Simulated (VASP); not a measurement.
Method: PBE GGA, VASP's PBE PAW potentials (set 64) (plane waves; VASP).

Input for VASP

### KPOINTS
```
K-points
0
Gamma
 9 9 9
```

INCAR:
```
SYSTEM = Mg2Sn
PREC = Accurate; ENCUT = 300; LREAL = .FALSE.
LASPH = .TRUE.
EDIFF = 1E-6; NELM = 100; ALGO = Normal
LMAXMIX = 4
ISMEAR = -1; SIGMA = 0.02
GGA = PE
ISIF = 2
LWAVE = .FALSE.; LCHARG = .FALSE.
```

POSCAR:
```
Mg2Sn
6.6261240
  0.0000000000   0.5000000000   0.5000000000
  0.5000000000   0.0000000000   0.5000000000
  0.5000000000   0.5000000000   0.0000000000
Mg Sn
2 1
Cart
  0.2500000000   0.2500000000   0.2500000000
  0.7500000000   0.7500000000   0.7500000000
  0.0000000000   0.0000000000   0.0000000000
```

POTCAR, in this order: Mg Sn_d (PBE.64 set). Program: vasp_std.

Q: What will the output report for the number of irreducible k-points (NKPTS), largest plane-wave count, number of space-group operations, FFT grid (NGX, NGY, NGZ)?

A: 
* **number of irreducible k-points (NKPTS)**: 35
* **largest plane-wave count**: 881
* **number of space-group operations**: 48
* **FFT grid (NGX, NGY, NGZ)**: 28 × 28 × 28

The structure is a typed Mg2Sn crystal (Fm-3m). The cell was not relaxed at this level: the POSCAR holds the typed lattice scaled by 0.98, which makes its volume 5.9 % smaller than the unscaled cell's.
